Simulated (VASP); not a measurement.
These are PBEsol GGA, VASP's PBE PAW potentials (set 64) (plane waves; VASP 6.6.1) values and carry that method's errors.

A VASP calculation is set up with these files.

File POSCAR:
```
BaTiO3
4.077320
  0.9727279826   0.0000000000   0.0000000000
  0.0000000000   0.9727279826   0.0000000000
  0.0000000000   0.0000000000   0.9999999755
Ba Ti O
1 1 3
Direct
  0.0000000000   0.0000000000   0.0022252302
  0.5000000000   0.5000000000   0.5164041514
  0.5000000000   0.5000000000   0.9742682913
  0.0000000000   0.5000000000   0.4855511635
  0.5000000000   0.0000000000   0.4855511635
```

INCAR:
```
# general
SYSTEM   = BaTiO3
PREC     = Accurate
ENCUT    = 520
LREAL    = F
LASPH    = T

# electronic loop
EDIFF    = 1E-7
NELM     = 100
ALGO     = Normal
LMAXMIX  = 4

# smearing
ISMEAR   = 0
SIGMA    = 0.01

# functional
GGA      = PS

# ions
ISIF     = 2

# output
LWAVE    = F
LCHARG   = F

# other
LCALCPOL = T
DIPOL    = 0.123 0.137 0.151
```

**KPOINTS**
```
Automatic mesh
0
Gamma
6 6 6
0 0 0
```

POTCAR, in this order: Ba_sv Ti_sv O (PBE.64 set). Program: vasp_std.

The resulting files:

File OSZICAR:
```
       N       E                     dE             d eps       ncg     rms          rms(c)
DAV:   1     0.448916881184E+03    0.44892E+03   -0.21388E+04  1920   0.181E+03
DAV:   2    -0.760127823346E+01   -0.45652E+03   -0.44721E+03  2408   0.487E+02
DAV:   3    -0.502930787511E+02   -0.42692E+02   -0.42351E+02  2872   0.143E+02
DAV:   4    -0.520673733544E+02   -0.17743E+01   -0.17735E+01  2776   0.261E+01
DAV:   5    -0.521311972312E+02   -0.63824E-01   -0.63822E-01  2672   0.359E+00    0.237E+01
DAV:   6    -0.422030998516E+02    0.99281E+01   -0.69399E+01  3008   0.770E+01    0.102E+01
DAV:   7    -0.421606734607E+02    0.42426E-01   -0.11158E+01  2488   0.245E+01    0.677E+00
DAV:   8    -0.420076420065E+02    0.15303E+00   -0.14414E+00  2560   0.119E+01    0.235E+00
DAV:   9    -0.420089407023E+02   -0.12987E-02   -0.20532E-01  2368   0.343E+00    0.102E+00
DAV:  10    -0.420028665270E+02    0.60742E-02   -0.85892E-02  2664   0.248E+00    0.585E-01
DAV:  11    -0.419993132804E+02    0.35532E-02   -0.31751E-02  2784   0.131E+00    0.143E-01
DAV:  12    -0.419990019698E+02    0.31131E-03   -0.23660E-03  2336   0.460E-01    0.372E-02
DAV:  13    -0.419990734541E+02   -0.71484E-04   -0.77011E-04  2688   0.248E-01    0.691E-02
DAV:  14    -0.419990023643E+02    0.71090E-04   -0.31133E-04  2592   0.136E-01    0.108E-02
DAV:  15    -0.419990019635E+02    0.40077E-06   -0.17072E-05  2712   0.272E-02    0.285E-03
DAV:  16    -0.419990028941E+02   -0.93062E-06   -0.57607E-06  2504   0.226E-02    0.853E-03
DAV:  17    -0.419990017899E+02    0.11042E-05   -0.41612E-06  2728   0.167E-02    0.888E-04
DAV:  18    -0.419990018115E+02   -0.21595E-07   -0.17571E-07  1568   0.264E-03
   1 F= -.41999002E+02 E0= -.41999002E+02  d E =-.347033E-20
```

**OUTCAR**
```
------------------------ aborting loop because EDIFF is reached ----------------------------------------
  FORCE on cell =-STRESS in cart. coord.  units (eV):
  Direction    XX          YY          ZZ          XY          YZ          ZX
  --------------------------------------------------------------------------------------
  Total       -0.0613222     -0.0613222     -0.6801863      0.0000000      0.0000000      0.0000000
  in kB       -1.5318668     -1.5318668    -16.9914809      0.0000000      0.0000000      0.0000000
  external PRESSURE =      -6.6850715 kB  Pullay stress =       0.0000000 kB
  volume of cell :       64.14
      direct lattice vectors                 reciprocal lattice vectors
     3.966123258  0.000000000  0.000000000     0.252135381  0.000000000  0.000000000
     0.000000000  3.966123258  0.000000000     0.000000000  0.252135381  0.000000000
     0.000000000  0.000000000  4.077319900     0.000000000  0.000000000  0.245259147
 POSITION                                       TOTAL-FORCE (eV/Angst)
 -----------------------------------------------------------------------------------
      0.00000      0.00000      0.00907         0.000000     -0.000000     -0.013903
      1.98306      1.98306      2.10554        -0.000000     -0.000000      0.214422
      1.98306      1.98306      3.97240        -0.000000      0.000000     -0.166389
      0.00000      1.98306      1.97975        -0.000000     -0.000000     -0.017065
      1.98306      0.00000      1.97975        -0.000000     -0.000000     -0.017065
 -----------------------------------------------------------------------------------
    total drift:                                0.000000      0.000000     -0.000192
  FREE ENERGIE OF THE ION-ELECTRON SYSTEM (eV)
  ---------------------------------------------------
  free  energy   TOTEN  =       -41.9990018115 eV

  energy  without entropy=      -41.9990018115  energy(sigma->0) =      -41.99900181

            Ionic dipole moment: p[ion]=(    28.08015    25.85912    23.85773 ) |e| Angst

 Total electronic dipole moment: p[elc]=(     0.00000     0.00000     1.69056 ) |e| Angst
```
(Selected blocks of OUTCAR.)

The compound is BaTiO3 in the tetragonal perovskite structure. It was relaxed first, then the atoms were moved 15% of the way toward the centrosymmetric structure in the fixed cell, so forces remain. This is one point on a path for the polarization.
